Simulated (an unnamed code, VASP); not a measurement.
**Ir (Ir strained to the junction's net): VASP beside the unnamed code**

One calculation is typed for both programs; each brings its own data sets. How far apart do they land? The structure shown is the end of the unnamed-code relaxation below.

Method: plane waves, with VASP 6.6.1 beside it; PBE, in the unnamed code.

**1. The starting structure**

Symmetry: R-3m, No. 166, trigonal system. Conventional cell: a = 2.770 Å, b = 2.770 Å, c = 6.667 Å, α = 90.00°, β = 90.00°, γ = 120.00°. Nearest to Ir lie 12 Ir at 2.74 to 2.77 Å.

**2. The unnamed code: relaxation, PBE**

The unnamed code runs on its default PAW (the set named soft_2) files.

This run makes the geometry at which the two programs are then compared.

File input.yaml:

```yaml
crystal:
  lattice:
    - [2.77, 0.0, 0.0]
    - [-1.385, 2.3988903685, 0.0]
    - [0.0, 0.0, 6.6456016517]
  atoms:
    - { symbol: Ir, position: [0.0, 0.0, 0.0] }
    - { symbol: Ir, position: [0.3333333333, 0.6666666667, 0.3333333333] }
    - { symbol: Ir, position: [0.6666666667, 0.3333333333, 0.6666666667] }
kpoints:
  mp_grid: { grid: [18, 18, 5] }
scf:
  occupations: { method: fermi_dirac, width: 0.1 }
  max_iter: 150
hamiltonian:
  xc: pbe
relax:
  f_tol: 0.01
  max_steps: 40
  cell: { fix: [a, b, angles] }
```

Started as:

```bash
$ dft run input.yaml --threads 4 --pin off --max-ram 12288MiB --backend cpu --events-out ev --progress --plain --runs-dir out
```

Numbers of over 12 decimals in the logs are rounded to 6 here.

The log of the run:

```text
Engine: dft, aarch64-unknown-linux-gnu
Pseudopotentials: kind: paw
Pseudopotential: Ir, paw, valence charge 17, recommended cutoff 420 eV (normal), Ir.paw
Functional definition: PBE
  parameter kappa = 0.804
  parameter beta = 0.066725
  exchange = pbe_x(kappa = kappa, mu = beta*pi^2/3)
  correlation = pbe_c(beta = beta)
Crystal: 3 atoms, lattice volume = 44.160 Å³
Basis set: ecut = 420 eV, 863 PW (Γ), exchange–correlation on 40×40×90 points (8 copies of the dense FFT grid, shifted against one another)
Bands: 31, of which v1, the nominal top of the filled ones, is band 26 counted from 1 (25 counted from 0)
Symmetry: 36 space group operations
Space group: R-3m (ITA 166), of the structure as read, at distance tolerance 3.5e-5 Å
k-points: 165 of 1620
Non-local potential: Ir, projectors of the file, l = 0: 3, l = 1: 2, l = 2: 2, l = 3: 1
PAW form: soft (Blöchl's): semilocal exchange-correlation on the pseudo side does not see the compensation charge
PAW one-centre angular grid: Ir, 590 points (default); XC on 64 Gauss nodes
Initial density: superposition of atomic densities (neutral atoms: chi_scale 0, normalization atom), corrected by the library's trained network
Initial wavefunctions: pseudopotential atomic-orbital guess
Functional: x = pbe(κ = 0.804, μ = 0.219515), c = pbe(β = 0.066725)
SCF iter   1: F=—  HF=-35805.941650 eV  |F-HF|=—  |Δ(HF+E_count)|=         —  Δρ=4.00e-3  dr2=9.70e-4  ethr=1.77e-3  ⟨swp⟩=4.9  Hψ=16995  notcnv=0
preconditioner: auto → Kerker (q_TF=auto, 2.795 Å⁻¹)  [metal: Δε(μ)=0.008 eV  Ē_g=7.122 eV  σ=0.100 eV  W_gap=0.02  n_scr=22 (ndim 8)  ℏωp=29.0 eV  f_vac=0.000  D(μ)=2.91/eV (n_scr^D=36)]
SCF iter   2: F=—  HF=-35805.945750 eV  |F-HF|=—  |Δ(HF+E_count)|=   4.10e-3  Δρ=2.26e-3  dr2=3.26e-4  ethr=1.90e-6  ⟨swp⟩=3.0  Hψ=11267  notcnv=0
SCF iter   3: F=—  HF=-35805.946844 eV  |F-HF|=—  |Δ(HF+E_count)|=   1.09e-3  Δρ=1.52e-4  dr2=3.87e-6  ethr=6.38e-7  ⟨swp⟩=2.0  Hψ=7376  notcnv=0
SCF iter   4: F=—  HF=-35805.946803 eV  |F-HF|=—  |Δ(HF+E_count)|=   4.18e-5  Δρ=6.62e-5  dr2=8.14e-7  ethr=7.59e-9  ⟨swp⟩=2.4  Hψ=7536  notcnv=0
iter 5 did not close the SCF: its close was put off for the readings that it lacked (scf_convergence_deferred on its scf_iter line)
SCF iter   5: F=-35805.946803 eV  HF=-35805.946803 eV  |F-HF|=6.23e-9  |Δ(HF+E_count)|=   5.66e-7  Δρ=1.09e-5  dr2=3.26e-8  ethr=1.60e-9  ⟨swp⟩=2.0  Hψ=6578  notcnv=0
SCF iter   6: F=-35805.946803 eV  HF=-35805.946803 eV  |F-HF|=2.33e-10  |Δ(HF+E_count)|=   8.29e-9  Δρ=1.87e-6  dr2=1.16e-9  ethr=6.40e-11  ⟨swp⟩=2.1  Hψ=15325  notcnv=0
SCF 1 converged in 6 iterations: F = -35805.946803 eV  dr2 = 1.16e-9
  greatest PAW one-centre occupation: 1.000 electrons in one spin orbital (limit 2), on the Ir atom at site 2 (counted from 0), in its partial waves of l = 0
relax step   1: F+E_penalty+E_count = -35805.94680318 eV  Δ(F+E_penalty+E_count) = +0.000e0 eV  max|allowed force component| = 1.086e-27 eV/Å  Δτ_max = 0.0000 Å  P = -4.627 GPa  Ω = 44.160 Å³  fix = [a, b, alpha, beta, gamma]  reactions: a -8.034, b -8.034 GPa  (6 SCF iters, dr2 threshold 1.00e-7 eV, accepted)
[...]
relax step   2: F+E_penalty+E_count = -35805.94479684 eV  Δ(F+E_penalty+E_count) = +2.006e-3 eV  max|allowed force component| = 1.894e-27 eV/Å  Δτ_max = 0.0000 Å  P = -7.509 GPa  Ω = 44.547 Å³  energy of the carried Pulay correction = -1.918e-4 eV  fix = [a, b, alpha, beta, gamma]  (6 SCF iters, dr2 threshold 3.00e-7 eV, rejected (line search))
[...]
relax step   3: F+E_penalty+E_count = -35805.94770036 eV  Δ(F+E_penalty+E_count) = -8.972e-4 eV  max|allowed force component| = 9.774e-29 eV/Å  Δτ_max = 0.0000 Å  P = -5.741 GPa  Ω = 44.306 Å³  energy of the carried Pulay correction = -7.251e-5 eV  fix = [a, b, alpha, beta, gamma]  reactions: a -8.585, b -8.585 GPa  (6 SCF iters, accepted)
[...]
relax step   4: F+E_penalty+E_count = -35805.94770262 eV  Δ(F+E_penalty+E_count) = -2.256e-6 eV  max|allowed force component| = 4.941e-28 eV/Å  Δτ_max = 0.0000 Å  P = -5.715 GPa  Ω = 44.302 Å³  energy of the carried Pulay correction = -7.082e-5 eV  fix = [a, b, alpha, beta, gamma]  reactions: a -8.572, b -8.572 GPa  (6 SCF iters, dr2 threshold 6.84e-9 eV, accepted)
[...]
relax step   5: F+E_penalty+E_count = -35805.94777089 eV  Δ(F+E_penalty+E_count) = -6.827e-5 eV  max|allowed force component| = 5.756e-29 eV/Å  Δτ_max = 0.0000 Å  P = -5.718 GPa  Ω = 44.302 Å³  fix = [a, b, alpha, beta, gamma]  reactions: a -8.574, b -8.574 GPa  stress off target by 5.65e-3 GPa on what of the cell is left free  SCF on the basis re-selected at this cell (its energy is not comparable with the rows above)  (7 SCF iters)
basis re-selected at this cell: Δ(F+E_penalty+E_count) = -6.827e-5 eV, ΔP = -0.003 GPa vs the last step (what re-selecting the basis moved, of the pressure what is left beyond the Pulay correction that the steps carried, after the strain that the cell walked since its last selection, with what the two solves' SCF thresholds leave and, on support functions, any second-order correction that the steps lacked; it is no m [...]
SCF converged after 7 iterations
Free energy (F): -35805.947771 eV
Harris-Foulkes:  -35805.947771 eV  (|F-HF|=7.28e-12)
Internal energy: -35805.850378 eV  (E = F + TS)
E sigma→0 (E₀):  -35805.899074 eV
Entropy (-TS):   -0.097393 eV (-32.464 meV/atom)
Fermi energy:    24.450833 eV
--- Per-component energies (eV) ---
  E_band       = -306.843867
  E_kinetic    = 1865.007189
  E_local      = -3339.316408  (includes V_loc(G=0)·N_el)
  E_nonlocal   = 217.483298
  E_hartree    = 1271.769218
  E_xc         = -802.588407
  E_vxc        = -898.515083  (∫ρ·V_xc dr)
  E_paw        = -27669.781532  (= ΣΔE_a)
  E_vpaw       = -695.041472  (= ΣTr[D̂ρ^β])
  E_aug_tail   = 0.000171  (compensation charges beyond the density's cutoff)
  E_ewald      = -7348.423907
  E_smearing   = -0.097393  (= −TS)
  E_closure    = 0.000000  (closes the sum)
  Σ components = -35805.947771   (vs F -35805.947771, Δ=0.00e0)
--- Forces (eV/Å), atoms counted from 1 ---
  atom   1  Ir    -0.00000000     0.00000000     0.00000000
  atom   2  Ir    -0.00000000     0.00000000     0.00000000
  atom   3  Ir    -0.00000000     0.00000000     0.00000000
  max |Σ_I F_I| component: 1.33e-28 eV/Å
--- Stress (GPa, compression-positive) ---
       -8.574048      -0.000000      -0.000000
       -0.000000      -8.574048       0.000000
       -0.000000      -0.000000      -0.005651
  P = ⅓ Tr σ = -5.7179 GPa (-57.179 kbar)
--- Relaxed structure (4 steps of the walk, 3 accepted, 1 SCFs on fresh bases) ---
  F+E_penalty+E_count = -35805.94777089 eV   max|allowed force component| = 5.756e-29 eV/Å   (the final SCF, on the basis selected at the relaxed cell)
  cell:  # Å, volume = 44.3023 Å³
    - [2.770000, 0, 0]
    - [-1.385000, 2.398890, 0]
    - [0, 0, 6.667084]
  atoms:
    - { symbol: Ir, position: [0, 0, 0] }
    - { symbol: Ir, position: [0.333333, 0.666667, 0.333333] }
    - { symbol: Ir, position: [0.666667, 0.333333, 0.666667] }
```

Run time: 13 s. Hardware: 4 threads of Arm Neoverse V1, shared host; peak memory 0.46 GiB.

Reading the cycles: dr2 is the Hartree energy of the density residual (eV), the measure of convergence; HF is the Harris–Foulkes estimate of the energy, which meets the free energy F at convergence.

**3. VASP: single point, PBE**

The same cell, functional, mesh and smearing now go to VASP, with its own data sets.

Lines of VASP's logs that name or quote its potential files are left out.

File INCAR:

```
PREC     = Accurate       # precision mode
ENCUT    = 520            # plane-wave cutoff, eV
EDIFF    = 1E-6           # SCF threshold, eV
ISMEAR   = -1             # smearing method
SIGMA    = 0.1            # smearing width, eV
LREAL    = False          # projectors in reciprocal space
LASPH    = True           # aspherical terms in the spheres
NELM     = 100            # most SCF steps
ALGO     = Normal         # electronic algorithm
ISIF     = 2              # what is computed and relaxed
LWAVE    = False          # write WAVECAR
LCHARG   = True           # write CHGCAR
GGA      = PE             # functional
LELF     = True           # ELF
LVHAR    = True         
NBANDS   = 20             # bands
```

File POSCAR:

```
Ir
1.0
    2.7700000000      0.0000000000      0.0000000000
   -1.3850000000      2.3988903685      0.0000000000
    0.0000000000      0.0000000000      6.6670842771
Ir
3
Direct
    0.0000000000      0.0000000000      0.0000000000
    0.3333333333      0.6666666667      0.3333333333
    0.6666666667      0.3333333333      0.6666666667
```

File KPOINTS:

```
Automatic mesh
0
Gamma
  18 18 5
```

Potentials, in the order of the species: Ir (PBE family, release 64).

Started as:

```bash
$ mpirun -np 1 vasp_std > vasp.out
```

The log of the run:

```text
[banner, memory and clock lines left out]
POSCAR found type information on POSCAR Ir
 POSCAR found :  1 types and       3 ions
 LDA part: xc-table for (Slater+PW92), standard interpolation
 POSCAR, INCAR and KPOINTS ok, starting setup
 FFT: planning ... GRIDC
 FFT: planning ... GRID_SOFT
 FFT: planning ... GRID
 WAVECAR not read
 entering main loop
N       E                     dE             d eps       ncg     rms          rms(c)
DAV:   1     0.263208676198E+03    0.26321E+03   -0.12014E+04  6608   0.131E+03
DAV:   2    -0.162144747618E+02   -0.27942E+03   -0.26386E+03  6640   0.395E+02
DAV:   3    -0.280424790143E+02   -0.11828E+02   -0.10971E+02  7860   0.902E+01
DAV:   4    -0.282861625007E+02   -0.24368E+00   -0.24229E+00  7492   0.120E+01
DAV:   5    -0.282913062482E+02   -0.51437E-02   -0.51426E-02  7760   0.167E+00    0.235E+01
DAV:   6    -0.268294639231E+02    0.14618E+01   -0.24118E+00  7488   0.173E+01    0.940E+00
DAV:   7    -0.265889488226E+02    0.24052E+00   -0.71201E-01  7788   0.889E+00    0.250E+00
DAV:   8    -0.265766813190E+02    0.12268E-01   -0.82100E-03  7256   0.784E-01    0.111E+00
DAV:   9    -0.265719836531E+02    0.46977E-02   -0.73391E-03  7412   0.102E+00    0.387E-02
DAV:  10    -0.265719995010E+02   -0.15848E-04   -0.42968E-05  9628   0.549E-02    0.156E-02
DAV:  11    -0.265720076381E+02   -0.81370E-05   -0.27784E-06  6740   0.132E-02    0.333E-03
DAV:  12    -0.265720081402E+02   -0.50214E-06   -0.12430E-07  4064   0.386E-03
   1 F= -.26572008E+02 E0= -.26522916E+02  d E =-.981839E-01
```

OUTCAR, selected parts (step 3):

```text
 ion  position               nearest neighbor table
   1  0.000  0.000  0.000-   2 2.74   3 2.74   3 2.74   2 2.74   3 2.74   2 2.74
   2  0.333  0.667  0.333-   1 2.74   1 2.74   1 2.74   3 2.74   3 2.74   3 2.74
   3  0.667  0.333  0.667-   1 2.74   1 2.74   1 2.74   2 2.74   2 2.74   2 2.74

   3 primitive cells build up your supercell.

   3 primitive cells build up your supercell.

----------------------------------------------------------------------------------------

  volume of cell :      14.7674

  direct lattice vectors                    reciprocal lattice vectors
     1.385000000  0.799630123 -2.222361426     0.361010830  0.208429700 -0.149990604
     0.000000000 -1.599260246 -2.222361425     0.000000000 -0.416859400 -0.149990604
    -1.385000000  0.799630123 -2.222361425    -0.361010830  0.208429700 -0.149990604

 Following reciprocal coordinates:
            Coordinates               Weight
  0.000000  0.000000  0.000000      1.000000
  0.055556  0.000000  0.000000      6.000000
  0.111111  0.000000  0.000000      6.000000
  0.166667  0.000000  0.000000      6.000000
  0.222222  0.000000  0.000000      6.000000
  0.277778  0.000000  0.000000      6.000000
  0.333333  0.000000  0.000000      6.000000
  0.388889  0.000000  0.000000      6.000000
  0.444444  0.000000  0.000000      6.000000
  0.500000  0.000000  0.000000      3.000000
  0.055556  0.055556  0.000000      6.000000
  0.111111  0.055556  0.000000     12.000000
  0.166667  0.055556  0.000000     12.000000
  0.222222  0.055556  0.000000     12.000000
  0.277778  0.055556  0.000000     12.000000
[...]
17      11.4489      0.00000
     18      12.4978      0.00000
     19      20.9907      0.00000
     20      21.1815      0.00000

 k-point    15 :       0.2778    0.0556    0.0000
  band No.  band energies     occupation
      1       1.8057      2.00000
      2       2.9469      2.00000
      3       3.5588      2.00000
      4       3.7957      2.00000
      5       5.1214      2.00000
      6       5.1358      2.00000
      7       5.3127      2.00000
      8       6.2759      2.00000
      9       6.7479      2.00000
     10       6.9693      2.00000
     11       7.4032      2.00000
     12       8.5305      1.99997
     13       8.9479      1.99837
     14       8.9745      1.99788
     15       9.7302      0.65878
     16      10.3113      0.00294
     17      11.8198      0.00000
     18      13.0509      0.00000
     19      19.6073      0.00000
     20      21.0127      0.00000

 k-point    16 :       0.3333    0.0556    0.0000
  band No.  band energies     occupation
      1       2.3451      2.00000
      2       2.6843      2.00000
      3       3.2100      2.00000
      4       3.5372      2.00000
      5       5.0338      2.00000
      6       5.3428      2.00000
      7       5.9656      2.00000
      8       5.9831      2.00000
      9       6.7447      2.00000
     10       7.1849      2.00000
     11       8.0503      2.00000
     12       9.1929      1.98130
     13       9.5422      1.52590
     14       9.7257      0.67913
     15      10.3480      0.00204
     16      10.5025      0.00043
     17      12.1220      0.00000
     18      13.6104      0.00000
     19      17.7921      0.00000
     20      20.6213      0.00000

 k-point    17 :       0.3889    0.0556    0.0000
  band No.  band energies     occupation
      1       2.4543      2.00000
      2       2.6725      2.00000
      3       2.9817      2.00000
      4       3.2749      2.00000
      5       5.0387      2.00000
      6       5.5522      2.00000
      7       5.8832      2.00000
      8       6.4405      2.00000
      9       6.7639      2.00000
     10       6.9913      2.00000
     11       9.1514      1.98761
     12       9.8837      0.19140
     13      10.0346      0.04576
     14      10.2067      0.00834
     15      10.7637      0.00003
     16      11.1154      0.00000
     17      12.3144      0.00000
     18      14.1522      0.00000
     19      16.2125      0.00000
     20      19.3913      0.00000

 [... further k-points ...]

------------------------ aborting loop because EDIFF is reached ----------------------------------------

  FORCE on cell =-STRESS in cart. coord.  units (eV):
  Direction    XX          YY          ZZ          XY          YZ          ZX
  --------------------------------------------------------------------------------------
  augment   117.65101   117.65101   117.11281     0.00000     0.00000     0.00000
  -------------------------------------------------------------------------------------
  Total       -2.2487211     -2.2487211      0.1110793      0.0000000      0.0000000     -0.0000000
  in kB      -81.3242477    -81.3242477      4.0171444      0.0000000      0.0000000     -0.0000000
  external PRESSURE =     -52.8771170 kB  Pullay stress =       0.0000000 kB

 VOLUME and BASIS-vectors are now :
 -----------------------------------------------------------------------------
  energy-cutoff  :      520.00
  volume of cell :       44.30
      direct lattice vectors                 reciprocal lattice vectors
     2.770000000  0.000000000  0.000000000     0.361010830  0.208429700  0.000000000
    -1.385000000  2.398890369  0.000000000     0.000000000  0.416859400  0.000000000
     0.000000000  0.000000000  6.667084277     0.000000000  0.000000000  0.149990604

 POSITION                                       TOTAL-FORCE (eV/Angst)
 -----------------------------------------------------------------------------------
      0.00000      0.00000      0.00000         0.000000     -0.000000     -0.000000
     -0.00000      1.59926      2.22236         0.000000      0.000000      0.000000
      1.38500      0.79963      4.44472        -0.000000     -0.000000     -0.000000
 -----------------------------------------------------------------------------------
    total drift:                               -0.000000      0.000000     -0.000000

  FREE ENERGIE OF THE ION-ELECTRON SYSTEM (eV)
  ---------------------------------------------------
  free  energy   TOTEN  =       -26.5720081402 eV

  energy  without entropy=      -26.4738242728  energy(sigma->0) =      -26.52291621

[... 7 further parts left out ...]
```

The run ends at a pressure of -5.29 GPa.

**4. Differences**

Known differences besides the potentials themselves: the data sets hold 51 valence electrons in the unnamed code (on its default PAW (the set named soft_2) files) and 27 in VASP; the cutoff is 420 eV in the unnamed code and 520 eV in VASP; the unnamed code's pressure holds a Pulay correction, VASP's none. Total energies have different zeros and are not compared.

Compared:

| quantity | unnamed code | VASP | difference |
| --- | --- | --- | --- |
| pressure (GPa) | -5.72 | -5.29 | -0.43 |

**5. Summary of results**

| Quantity | Value |
| --- | --- |
| difference in pressure (single point, PBE) | -0.43 GPa |

The difference in pressure is -0.43 GPa (single point, PBE), within the 1 GPa picked in this series as the mark of a large difference. The data sets hold unlike numbers of valence electrons (51 in the unnamed code and 27 in VASP), so part of the differences may come from the potentials. 1 further pair of this series is not shown here. Such differences can come from data sets, numerical settings and the points named under the comparisons, not from the functional's error against experiment.

[Lines on the potential files, build, host, timing and source positions are cut from VASP's logs without a mark.]

[Logs are printed without paths, hosts, clocks, repeated set-up lines and the standing remarks that a program may print on its own settings, such as how far it seeks lower states.]

[Hosts, paths, dates, database ids (printed as entryN), source tags and the programs' standing remarks are cut or masked in the printed files.]

[VASP runs that did not converge can be left out without a line of their own.]
